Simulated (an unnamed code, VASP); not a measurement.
**AlIn3N4 (random alloy of the wurtzite AlN-InN line, x = 0.75) in two plane-wave programs**

Wanted: the spread between two codes on one cell, functional and k mesh. The cell is taken from a series of runs on this material, whose earlier steps may have relaxed or scaled it; both programs get it as it stands.

Program: the unnamed code. Level of theory: plane waves, with VASP 6.6.1 beside it; single point at LDA. Results are calculated unless marked as measured.

### Step 1. The structure

The cell holds 72 atoms: 9 Al, 36 N and 27 In. Cell: a = 10.402 Å, b = 10.403 Å, c = 11.195 Å, α = 90.0°, β = 90.0°, γ = 120.0°. It derives from InN. Wurtzite AlN-InN: 72 atoms, 27 of 36 Al sites given to In at random, cell and internal coordinates interpolated linearly between the end members (Vegard's rule); (so at first; earlier steps may have moved the atoms), displaced by a Gaussian of 0.02 A. Lattice constants are starting values near those of PBE.

Coordinates:

```
Al N In
1.0
    10.40250    0.00000    0.00000
    -5.20125    9.00883    0.00000
     0.00000    0.00000   11.19500
Al N In
9 36 27
Direct
  0.00244 0.99864 0.99906
  0.11184 0.22353 0.74803
  0.00097 0.33182 0.99978
  0.99811 0.33385 0.50297
  0.11136 0.89019 0.25150
  0.66784 0.00031 0.00014
  0.77448 0.21682 0.25186
  0.66627 0.99974 0.50003
  0.77761 0.55506 0.25238
  0.11001 0.22414 0.05639
  0.00115 0.00325 0.30682
  0.10881 0.22184 0.55893
  0.00320 0.00200 0.81140
  0.10901 0.55496 0.06145
  0.99763 0.33184 0.31048
  0.11232 0.55513 0.55891
  0.99899 0.33376 0.81425
  0.10917 0.88635 0.05988
  0.00211 0.66730 0.31208
  0.11109 0.88997 0.56036
  0.99571 0.66346 0.80960
  0.44022 0.22154 0.06198
  0.33315 0.00041 0.31123
  0.44531 0.22249 0.56252
  0.33258 0.00094 0.81064
  0.44529 0.55456 0.06269
  0.33448 0.33498 0.30880
  0.44599 0.55743 0.55896
  0.33146 0.33581 0.81123
  0.44616 0.88477 0.06271
  0.33479 0.66627 0.30942
  0.44382 0.89004 0.55846
  0.33410 0.66860 0.81184
  0.77922 0.22274 0.06172
  0.67136 0.00098 0.31032
  0.77505 0.22107 0.55872
  0.66743 0.00219 0.81088
  0.78232 0.56117 0.06006
  0.66687 0.33484 0.30993
  0.78014 0.55531 0.55940
  0.66781 0.33591 0.81116
  0.77532 0.89023 0.06125
  0.66763 0.66542 0.31399
  0.77482 0.88640 0.56399
  0.66417 0.66392 0.81206
  0.11362 0.22053 0.25057
  0.99895 0.99915 0.50203
  0.10934 0.55467 0.24877
  0.11155 0.55931 0.75009
  0.00092 0.66804 0.00054
  0.99994 0.66945 0.50092
  0.11497 0.89226 0.75390
  0.33461 0.00195 0.00056
  0.44573 0.22391 0.24960
  0.33385 0.00026 0.49880
  0.44695 0.22263 0.74933
  0.33272 0.33343 0.99889
  0.44587 0.55686 0.24804
  0.33286 0.33341 0.49755
  0.44366 0.55264 0.74993
  0.33243 0.66495 0.00228
  0.44795 0.88964 0.24786
  0.33158 0.66789 0.50142
  0.44604 0.88899 0.74967
  0.77793 0.22156 0.75088
  0.66877 0.32912 0.99884
  0.66457 0.33403 0.50090
  0.77913 0.55609 0.75050
  0.67156 0.66913 0.00118
  0.78050 0.89121 0.24928
  0.66215 0.66276 0.49705
  0.77566 0.88591 0.75199
```

### Step 2. The unnamed code: relaxation, LDA

The unnamed code runs on its default PAW (the set named soft_2) files.

This run makes the geometry at which the two programs are then compared.

Contents of input.yaml:

```yaml
crystal:
  lattice:
    - [10.4025, 0.0, 0.0]
    - [-5.20125, 9.00883, 0.0]
    - [0.0, 0.0, 11.195]
  atoms:
    - { symbol: Al, position: [0.00244, 0.99864, 0.99906] }
    - { symbol: "N", position: [0.11001, 0.22414, 0.05639] }
    - { symbol: In, position: [0.11362, 0.22053, 0.25057] }
    - { symbol: "N", position: [0.00114, 0.00325, 0.30682] }
    - { symbol: In, position: [0.99895, 0.99915, 0.50203] }
    - { symbol: "N", position: [0.10881, 0.22184, 0.55893] }
    - { symbol: Al, position: [0.11184, 0.22352, 0.74803] }
    - { symbol: "N", position: [0.0032, 0.002, 0.8114] }
    - { symbol: Al, position: [0.00097, 0.33182, 0.99978] }
    - { symbol: "N", position: [0.10901, 0.55496, 0.06145] }
    - { symbol: In, position: [0.10934, 0.55467, 0.24877] }
    - { symbol: "N", position: [0.99763, 0.33184, 0.31048] }
    - { symbol: Al, position: [0.99811, 0.33385, 0.50297] }
    - { symbol: "N", position: [0.11232, 0.55513, 0.55891] }
    - { symbol: In, position: [0.11155, 0.55931, 0.75009] }
    - { symbol: "N", position: [0.99899, 0.33376, 0.81425] }
    - { symbol: In, position: [0.00092, 0.66804, 0.00054] }
    - { symbol: "N", position: [0.10917, 0.88635, 0.05988] }
    - { symbol: Al, position: [0.11136, 0.89019, 0.2515] }
    - { symbol: "N", position: [0.00211, 0.6673, 0.31208] }
    - { symbol: In, position: [0.99994, 0.66945, 0.50092] }
    - { symbol: "N", position: [0.11108, 0.88997, 0.56036] }
    - { symbol: In, position: [0.11497, 0.89226, 0.7539] }
    - { symbol: "N", position: [0.99571, 0.66346, 0.8096] }
    - { symbol: In, position: [0.33461, 0.00195, 0.00056] }
    - { symbol: "N", position: [0.44022, 0.22154, 0.06198] }
    - { symbol: In, position: [0.44573, 0.22391, 0.2496] }
    - { symbol: "N", position: [0.33315, 0.00041, 0.31123] }
    - { symbol: In, position: [0.33385, 0.00026, 0.4988] }
    - { symbol: "N", position: [0.44531, 0.22249, 0.56252] }
    - { symbol: In, position: [0.44696, 0.22263, 0.74933] }
    - { symbol: "N", position: [0.33258, 0.00094, 0.81064] }
    - { symbol: In, position: [0.33272, 0.33343, 0.99889] }
    - { symbol: "N", position: [0.44529, 0.55456, 0.06269] }
    - { symbol: In, position: [0.44588, 0.55687, 0.24804] }
    - { symbol: "N", position: [0.33448, 0.33498, 0.3088] }
    - { symbol: In, position: [0.33286, 0.33341, 0.49755] }
    - { symbol: "N", position: [0.44599, 0.55743, 0.55896] }
    - { symbol: In, position: [0.44366, 0.55264, 0.74993] }
    - { symbol: "N", position: [0.33147, 0.33582, 0.81123] }
    - { symbol: In, position: [0.33243, 0.66495, 0.00228] }
    - { symbol: "N", position: [0.44616, 0.88476, 0.06271] }
    - { symbol: In, position: [0.44795, 0.88964, 0.24786] }
    - { symbol: "N", position: [0.33479, 0.66627, 0.30942] }
    - { symbol: In, position: [0.33158, 0.66789, 0.50142] }
    - { symbol: "N", position: [0.44382, 0.89004, 0.55846] }
    - { symbol: In, position: [0.44604, 0.88899, 0.74967] }
    - { symbol: "N", position: [0.3341, 0.6686, 0.81184] }
    - { symbol: Al, position: [0.66784, 0.00031, 0.00014] }
    - { symbol: "N", position: [0.77922, 0.22274, 0.06172] }
    - { symbol: Al, position: [0.77448, 0.21682, 0.25186] }
    - { symbol: "N", position: [0.67136, 0.00098, 0.31032] }
    - { symbol: Al, position: [0.66627, 0.99974, 0.50003] }
    - { symbol: "N", position: [0.77505, 0.22107, 0.55872] }
    - { symbol: In, position: [0.77793, 0.22156, 0.75088] }
    - { symbol: "N", position: [0.66743, 0.00219, 0.81088] }
    - { symbol: In, position: [0.66877, 0.32912, 0.99884] }
    - { symbol: "N", position: [0.78232, 0.56117, 0.06006] }
    - { symbol: Al, position: [0.77761, 0.55505, 0.25238] }
    - { symbol: "N", position: [0.66687, 0.33484, 0.30993] }
    - { symbol: In, position: [0.66457, 0.33403, 0.5009] }
    - { symbol: "N", position: [0.78014, 0.55531, 0.5594] }
    - { symbol: In, position: [0.77913, 0.55609, 0.7505] }
    - { symbol: "N", position: [0.66781, 0.33591, 0.81116] }
    - { symbol: In, position: [0.67156, 0.66913, 0.00118] }
    - { symbol: "N", position: [0.77532, 0.89023, 0.06125] }
    - { symbol: In, position: [0.7805, 0.89121, 0.24928] }
    - { symbol: "N", position: [0.66763, 0.66542, 0.31399] }
    - { symbol: In, position: [0.66215, 0.66276, 0.49705] }
    - { symbol: "N", position: [0.77482, 0.8864, 0.56399] }
    - { symbol: In, position: [0.77566, 0.88591, 0.75199] }
    - { symbol: "N", position: [0.66417, 0.66392, 0.81206] }
kpoints:
  mp_grid: { grid: [2, 2, 1] }
hamiltonian:
  xc: lda
scf:
  occupations: { method: gaussian, width: 0.025 }
output:
  forces: true
relax:
  f_tol: 0.05
  max_steps: 150
  cell: {}
```

Run with:

```console
dft run input.yaml --threads 4 --pin off --max-ram 8192MiB --backend cpu --events-out ev --progress --plain --runs-dir out
```

Numbers of over 12 decimals in the logs are rounded to 6 here.

Log:

```text
Engine: dft, aarch64-unknown-linux-gnu
Pseudopotentials: kind: paw
Pseudopotential: Al, paw, valence charge 3, recommended cutoff 420 eV (normal), Al.paw
Pseudopotential: N, paw, valence charge 5, recommended cutoff 420 eV (normal), N.paw
Pseudopotential: In, paw, valence charge 13, recommended cutoff 420 eV (normal), In.paw
Functional definition: SPW92
  exchange = slater_x
  correlation = pw_c
Crystal: 72 atoms, lattice volume = 1049.132 Å³
Basis set: ecut = 420 eV, 20563 PW (Γ)
Bands: 351, of which v1, the nominal top of the filled ones, is band 279 counted from 1 (278 counted from 0)
Symmetry: 1 space group operations
Space group: P1 (ITA 1), of the structure as read, at distance tolerance 1.0e-4 Å
k-points: 4
Non-local potential: Al, projectors of the file, l = 0: 2, l = 1: 2, l = 2: 1
Non-local potential: N, projectors of the file, l = 0: 2, l = 1: 2, l = 2: 1
Non-local potential: In, projectors of the file, l = 0: 2, l = 1: 2, l = 2: 2, l = 3: 2
PAW form: soft (Blöchl's): semilocal exchange-correlation on the pseudo side does not see the compensation charge
PAW frozen core: Al, regenerated for the run's functional, and the local potential with it (the file was generated under x = pbe(κ = 0.804, μ = 0.219515), c = pbe(β = 0.066725))
PAW frozen core: N, regenerated for the run's functional, and the local potential with it (the file was generated under x = pbe(κ = 0.804, μ = 0.219515), c = pbe(β = 0.066725))
PAW frozen core: In, regenerated for the run's functional, and the local potential with it (the file was generated under x = pbe(κ = 0.804, μ = 0.219515), c = pbe(β = 0.066725))
PAW one-centre angular grid: Al, 110 points (default); XC on 64 Gauss nodes
PAW one-centre angular grid: N, 110 points (default); XC on 64 Gauss nodes
PAW one-centre angular grid: In, 590 points (default); XC on 64 Gauss nodes
Initial density: superposition of atomic densities (neutral atoms: chi_scale 0, normalization atom), corrected by the library's trained network
Initial wavefunctions: pseudopotential atomic-orbital guess
Functional: x = slater, c = lda
SCF iter   1: F=—  HF=-165434.954480 eV  |F-HF|=—  |Δ(HF+E_count)|=         —  Δρ=1.46e-2  dr2=2.33e0  ethr=1.77e-3  ⟨swp⟩=6.0  Hψ=5315  notcnv=0  defer=26
preconditioner: auto → Resta (q_TF=auto, 2.456 Å⁻¹)  ε∞=4.6  [insulator: Δε(μ)=0.178 eV  Ē_g=14.323 eV  σ=0.025 eV  W_gap=1.00  n_scr=242 (ndim 8)  ℏωp=27.1 eV  f_vac=0.003  D(μ)=0.00/eV (n_scr^D=0)  ε∞_Penn≈4.6]
SCF iter   2: F=—  HF=-165434.401978 eV  |F-HF|=—  |Δ(HF+E_count)|=   5.53e-1  Δρ=5.62e-3  dr2=3.74e-1  ethr=4.18e-4  ⟨swp⟩=2.5  Hψ=1942  notcnv=0  defer=266
SCF iter   3: F=—  HF=-165434.297703 eV  |F-HF|=—  |Δ(HF+E_count)|=   1.04e-1  Δρ=1.03e-3  dr2=8.76e-3  ethr=6.70e-5  ⟨swp⟩=2.2  Hψ=1626  notcnv=0  defer=266
SCF iter   4: F=—  HF=-165434.295136 eV  |F-HF|=—  |Δ(HF+E_count)|=   2.57e-3  Δρ=1.13e-4  dr2=1.45e-4  ethr=1.57e-6  ⟨swp⟩=2.0  Hψ=1637  notcnv=0  defer=266
SCF iter   5: F=—  HF=-165434.295160 eV  |F-HF|=—  |Δ(HF+E_count)|=   2.37e-5  Δρ=3.54e-5  dr2=1.54e-5  ethr=2.60e-8  ⟨swp⟩=2.0  Hψ=2254  notcnv=0  defer=266
SCF iter   6: F=—  HF=-165434.295276 eV  |F-HF|=—  |Δ(HF+E_count)|=   1.16e-4  Δρ=6.37e-6  dr2=6.24e-7  ethr=2.76e-9  ⟨swp⟩=3.0  Hψ=2525  notcnv=0  defer=266
SCF iter   7: F=-165434.295276 eV  HF=-165434.295276 eV  |F-HF|=9.55e-9  |Δ(HF+E_count)|=   2.40e-8  Δρ=1.54e-6  dr2=2.85e-8  ethr=1.79e-11  ⟨swp⟩=4.0  Hψ=4040  notcnv=0
SCF 1 converged in 7 iterations: F = -165434.295276 eV  dr2 = 2.85e-8
  greatest PAW one-centre occupation: 0.985 electrons in one spin orbital (limit 2), on the In atom at site 16 (counted from 0), in its partial waves of l = 2
relax step   1: F+E_penalty+E_count = -165434.29527605 eV  Δ(F+E_penalty+E_count) = +0.000e0 eV  max|allowed force component| = 2.459e0 eV/Å  Δτ_max = 0.0000 Å  P = -5.612 GPa  Ω = 1049.132 Å³  (7 SCF iters, dr2 threshold 1.00e-7 eV, accepted)
Crystal: 72 atoms, lattice volume = 1009.003 Å³
Basis set: ecut = 420 eV, 19681 PW (Γ)
Initial density: handed on by an earlier stage of this run
Initial wavefunctions: those handed on with the density
iter 1 solved again at ethr=4.19e-4 eV; its pass at ethr=3.10e-3 eV (dr2=2.34e0 eV) is discarded
SCF iter   1: F=—  HF=-165443.130380 eV  |F-HF|=—  |Δ(HF+E_count)|=         —  Δρ=1.32e-2  dr2=2.36e0  ethr=4.19e-4  ⟨swp⟩=4.8  Hψ=6420  notcnv=0
preconditioner: auto → Resta (q_TF=auto, 2.472 Å⁻¹)  ε∞=4.6  [insulator: Δε(μ)=0.519 eV  Ē_g=14.612 eV  σ=0.025 eV  W_gap=1.00  n_scr=242 (ndim 8)  ℏωp=27.6 eV  f_vac=0.001  D(μ)=0.00/eV (n_scr^D=0)  ε∞_Penn≈4.6]
SCF iter   2: F=—  HF=-165442.600076 eV  |F-HF|=—  |Δ(HF+E_count)|=   5.30e-1  Δρ=6.47e-3  dr2=6.16e-1  ethr=4.19e-4  ⟨swp⟩=5.0  Hψ=1727  notcnv=0
[...]
atom  32  N     -0.00026088    -0.00004138    -0.00066640
  atom  33  In     0.00043389     0.00022658    -0.00078602
  atom  34  N     -0.00000869    -0.00021905     0.00011296
  atom  35  In     0.00030710     0.00044216    -0.00052821
  atom  36  N     -0.00013476     0.00014723    -0.00022355
  atom  37  In     0.00048217     0.00032229     0.00008179
  atom  38  N      0.00028353    -0.00017353     0.00015291
  atom  39  In    -0.00031810    -0.00011097    -0.00047771
  atom  40  N      0.00046085     0.00040183     0.00107365
  atom  41  In     0.00024565    -0.00000629    -0.00064720
  atom  42  N      0.00041779     0.00028446     0.00080422
  atom  43  In    -0.00064405    -0.00024402    -0.00011038
  atom  44  N      0.00060348    -0.00010173    -0.00023238
  atom  45  In    -0.00043740     0.00013682    -0.00001564
  atom  46  N     -0.00033816     0.00037411    -0.00025495
  atom  47  In     0.00017442    -0.00030568     0.00099222
  atom  48  N      0.00031749     0.00008907     0.00021355
  atom  49  Al    -0.00090713    -0.00119521    -0.00067230
  atom  50  N     -0.00050832     0.00047450     0.00010207
  atom  51  Al    -0.00078655     0.00041142     0.00115396
  atom  52  N     -0.00003925     0.00002143    -0.00003733
  atom  53  Al    -0.00067725    -0.00033990     0.00115239
  atom  54  N      0.00018341    -0.00026532    -0.00133242
  atom  55  In    -0.00019707    -0.00017192     0.00109033
[...]
atom  65  In    -0.00019926     0.00007918    -0.00012600
  atom  66  N     -0.00012649    -0.00005545    -0.00025563
  atom  67  In    -0.00010910    -0.00087286    -0.00005599
  atom  68  N     -0.00034547    -0.00024359     0.00062518
  atom  69  In    -0.00026686    -0.00012810     0.00008824
  atom  70  N      0.00089326     0.00004313    -0.00043086
  atom  71  In    -0.00046701    -0.00011737     0.00026126
  atom  72  N      0.00042288    -0.00055332     0.00023122
  max |Σ_I F_I| component: 1.29e-5 eV/Å
--- Stress (GPa, compression-positive) ---
       -0.011017       0.000609      -0.000535
        0.000609      -0.012054       0.000259
       -0.000535       0.000259      -0.015070
  P = ⅓ Tr σ = -0.0127 GPa (-0.127 kbar)
--- Relaxed structure (6 steps of the walk, 6 accepted, 2 SCFs on fresh bases) ---
  F+E_penalty+E_count = -165443.90268441 eV   max|allowed force component| = 1.332e-3 eV/Å   (the final SCF, on the basis selected at the relaxed cell)
  cell:  # Å, volume = 985.0995 Å³
    - [10.195558, 0.00278171, 0.00231024]
    - [-5.095370, 8.817385, 0.00466865]
    - [0.00248624, 0.00723702, 10.956227]
  atoms:
    - { symbol: Al, position: [-0.00210003, 1.007255, 0.999582] }
    - { symbol: N, position: [0.090236, 0.211451, 0.053297] }
    - { symbol: In, position: [0.102325, 0.217298, 0.247036] }
    - { symbol: N, position: [0.00899128, -0.00973672, 0.308812] }
    - { symbol: In, position: [0.998296, 1.006228, 0.501540] }
    - { symbol: N, position: [0.093707, 0.230293, 0.578682] }
    - { symbol: Al, position: [0.104363, 0.221756, 0.755902] }
    - { symbol: N, position: [0.00965671, 0.021405, 0.823701] }
    - { symbol: Al, position: [-0.0050514, 0.320821, 1.001443] }
    - { symbol: N, position: [0.098210, 0.528204, 0.055733] }
    - { symbol: In, position: [0.100055, 0.545485, 0.251038] }
    - { symbol: N, position: [0.980123, 0.319005, 0.325991] }
    - { symbol: Al, position: [0.992326, 0.324325, 0.501193] }
    - { symbol: N, position: [0.095488, 0.531654, 0.551928] }
    - { symbol: In, position: [0.104864, 0.543923, 0.749837] }
    - { symbol: N, position: [1.007169, 0.321048, 0.827152] }
    - { symbol: In, position: [0.000339176, 0.667484, 0.00932568] }
    - { symbol: N, position: [0.097887, 0.902171, 0.068441] }
    - { symbol: Al, position: [0.103980, 0.888276, 0.243612] }
    - { symbol: N, position: [-0.0078631, 0.677527, 0.292184] }
    - { symbol: In, position: [1.000169, 0.666331, 0.489311] }
    - { symbol: N, position: [0.108419, 0.888076, 0.563213] }
    - { symbol: In, position: [0.108711, 0.893323, 0.756270] }
    - { symbol: N, position: [1.002392, 0.666372, 0.816064] }
    - { symbol: In, position: [0.331371, -0.0023555, 0.00623889] }
    - { symbol: N, position: [0.445554, 0.225674, 0.059442] }
    - { symbol: In, position: [0.448137, 0.223824, 0.251953] }
    - { symbol: N, position: [0.309637, -0.013226, 0.298136] }
    - { symbol: In, position: [0.331846, -0.00252736, 0.493694] }
    - { symbol: N, position: [0.447943, 0.224003, 0.554534] }
    - { symbol: In, position: [0.444509, 0.223270, 0.749728] }
    - { symbol: N, position: [0.334229, -0.000723327, 0.813269] }
    - { symbol: In, position: [0.321419, 0.326522, 0.995285] }
    - { symbol: N, position: [0.443670, 0.553151, 0.056632] }
    - { symbol: In, position: [0.446984, 0.553527, 0.249649] }
    - { symbol: N, position: [0.326721, 0.328967, 0.313394] }
    - { symbol: In, position: [0.320811, 0.329530, 0.507109] }
    - { symbol: N, position: [0.445902, 0.557414, 0.559008] }
    - { symbol: In, position: [0.443143, 0.553616, 0.751687] }
    - { symbol: N, position: [0.310409, 0.321180, 0.800158] }
    - { symbol: In, position: [0.332022, 0.668596, 0.00042667] }
    - { symbol: N, position: [0.470753, 0.901713, 0.057158] }
    - { symbol: In, position: [0.452245, 0.896163, 0.251001] }
    - { symbol: N, position: [0.330798, 0.666565, 0.307239] }
    - { symbol: In, position: [0.331322, 0.668359, 0.501256] }
    - { symbol: N, position: [0.469048, 0.904153, 0.551111] }
    - { symbol: In, position: [0.454265, 0.896163, 0.748503] }
    - { symbol: N, position: [0.331538, 0.669442, 0.806654] }
    - { symbol: Al, position: [0.678596, 0.00786218, 0.00485524] }
[...]
- { symbol: Al, position: [0.784535, 0.223429, 0.250996] }
[...]
- { symbol: Al, position: [0.674040, 1.008642, 0.495419] }
[...]
- { symbol: In, position: [0.784876, 0.220385, 0.749901] }
[...]
- { symbol: In, position: [0.676104, 0.329165, 1.009522] }
    - { symbol: N, position: [0.776712, 0.554441, 0.076194] }
    - { symbol: Al, position: [0.782907, 0.556997, 0.246476] }
    - { symbol: N, position: [0.691850, 0.343612, 0.293291] }
    - { symbol: In, position: [0.675125, 0.330350, 0.490787] }
    - { symbol: N, position: [0.777870, 0.554428, 0.557055] }
    - { symbol: In, position: [0.779633, 0.555386, 0.749385] }
    - { symbol: N, position: [0.669948, 0.331375, 0.814606] }
    - { symbol: In, position: [0.673677, 0.674150, 0.00440212] }
    - { symbol: N, position: [0.790523, 0.911235, 0.050741] }
    - { symbol: In, position: [0.782456, 0.894301, 0.246867] }
    - { symbol: N, position: [0.679668, 0.659151, 0.300388] }
    - { symbol: In, position: [0.669505, 0.672032, 0.495343] }
    - { symbol: N, position: [0.766968, 0.901282, 0.556000] }
    - { symbol: In, position: [0.782303, 0.899203, 0.753355] }
    - { symbol: N, position: [0.670009, 0.670668, 0.810910] }
```

It took 4.5 min on 4 threads of Arm Neoverse V1, shared host; peak memory 6.5 GiB.

Reading the cycles: dr2 is the Hartree energy of the density residual (eV), the measure of convergence; HF is the Harris–Foulkes estimate of the energy, which meets the free energy F at convergence.

(Continued in part 2 of 2.)

[Lines on the potential files, build, host, timing and source positions are cut from VASP's logs without a mark.]

[Logs are printed without paths, hosts, clocks, repeated set-up lines and the standing remarks that a program may print on its own settings, such as how far it seeks lower states.]

[Hosts, paths, dates, database ids (printed as entryN), source tags and the programs' standing remarks are cut or masked in the printed files.]
